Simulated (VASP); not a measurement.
V3Si (A15) is relaxed at rising pressure, each step from the one before. Symmetry mostly holds the structure type, and other phases were not tried. The k-mesh is the same at every pressure shown.

Input:

```cif
data_Si2V6
_chemical_formula_sum 'V6 Si2'
_space_group_name_H-M_alt 'Pm-3n'
_space_group_IT_number 223
_space_group_name_Hall '-P 4n 2 3'
_cell_length_a 4.70203
_cell_length_b 4.70203
_cell_length_c 4.70203
_cell_angle_alpha 90.000
_cell_angle_beta 90.000
_cell_angle_gamma 90.000
loop_
_atom_site_label
_atom_site_type_symbol
_atom_site_symmetry_multiplicity
_atom_site_Wyckoff_symbol
_atom_site_fract_x
_atom_site_fract_y
_atom_site_fract_z
_atom_site_occupancy
V1 V 6 c 0.00000 0.50000 0.25000 1
Si1 Si 2 a 0.00000 0.00000 0.00000 1
```

Method: PBE GGA, VASP's PBE PAW potentials (set 64) (plane waves; VASP 6.6.1). Settings: 500 eV cut-off, 7×7×7 Γ-centred mesh, first-order Methfessel-Paxton smearing of 0.10 eV, potentials V_sv Si.

| P (GPa) | V (Å³/atom) | H − H(0) (eV/atom) | space group | gap on the mesh (eV) | k-mesh |
|---|---|---|---|---|---|
| 0 | 12.99 | 0.000 | Pm-3n | 0.00 | 7×7×7 |
| 5 | 12.69 | 0.401 | Pm-3n | 0.00 | 7×7×7 |
| 10 | 12.40 | 0.792 | Pm-3n | 0.00 | 7×7×7 |
| 20 | 11.91 | 1.551 | Pm-3n | 0.00 | 7×7×7 |
| 30 | 11.51 | 2.282 | Pm-3n | 0.00 | 7×7×7 |
| 45 | 11.00 | 3.335 | Pm-3n | 0.00 | 7×7×7 |

Pressures at which the relaxation failed are left out.

The compound is V3Si in the A15 structure. The run is not spin-polarised, so no magnetic state was tried.
